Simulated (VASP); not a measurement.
IrO2 (rutile) relaxed at rising pressure, in one space group throughout; other phases were not tried. The pressures are those reached. These are LDA (Ceperley-Alder, Perdew-Zunger), VASP's LDA PAW potentials (set 64) (plane waves; VASP) values and carry that method's errors.

| P (GPa) | V (Å³/atom) | k-mesh |
|---|---|---|
| -0.01 | 10.389 | 7×7×10 |
| 4.90 | 10.232 | 7×7×10 |
| 9.90 | 10.086 | 7×7×10 |
| 20.05 | 9.820 | 7×7×10 |
| 30.03 | 9.590 | 7×7×10 |

Task: Fit an equation of state and predict the volume at 45.02 GPa.

Result: Least squares on the third-order Birch-Murnaghan form, P = (3B0/2)(y⁷ − y⁵)[1 + (3/4)(B′ − 4)(y² − 1)] with y = (V0/V)^(1/3), gives V0 = 10.388 Å³/atom, B0 = 314 GPa and B′ = 4.5, and so 9.291 Å³/atom. The run gave 9.291 Å³/atom, -0.0 % from the fit.

Pressures at which the relaxation failed are left out.

The compound is IrO2 in the rutile structure.
